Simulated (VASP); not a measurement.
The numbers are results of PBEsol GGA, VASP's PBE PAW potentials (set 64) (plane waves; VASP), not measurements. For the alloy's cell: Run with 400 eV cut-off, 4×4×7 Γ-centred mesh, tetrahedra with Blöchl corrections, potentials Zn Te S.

| end member | E (eV/atom) | V (Å³/atom) | gap (eV) |
|---|---|---|---|
| ZnS (zinc blende) | -3.7936 | 19.20 | 2.09 |
| ZnTe (zinc blende) | -2.9576 | 27.88 | 1.24 |

An ordered cell with a fraction 0.75 of the second end member relaxes to

```yaml
crystal:
  lattice:
    - [0.00035, 5.90130, 5.88046]
    - [5.90130, 0.00035, 5.88046]
    - [2.95082, 2.95082, 0.00000]
  atoms:
    - { symbol: Zn, position: [0.99920, 0.99920, 0.00159] }
    - { symbol: Zn, position: [0.97323, 0.51088, 0.01589] }
    - { symbol: Zn, position: [0.51088, 0.97323, 0.01589] }
    - { symbol: Zn, position: [0.51595, 0.51595, 0.96810] }
    - { symbol: Te, position: [0.12668, 0.12668, 0.24663] }
    - { symbol: Te, position: [0.12697, 0.62237, 0.25067] }
    - { symbol: Te, position: [0.62237, 0.12697, 0.25067] }
    - { symbol: S, position: [0.62472, 0.62472, 0.25055] }
```

Unless said otherwise, spin-orbit coupling is left out, though it shifts the bands of the heavy elements here.

Question: Estimate the mixing energy, the deviation from a linear volume and the gap.

Answer: Its energy is -3.1151 eV/atom, so the mixing energy is 51 meV/atom. The volume of 25.60 Å³/atom lies -0.4 % from the linear mean. The gap is 0.47 eV against a linear mean of 1.46 eV, a bowing parameter of 5.3 eV for this ordering.
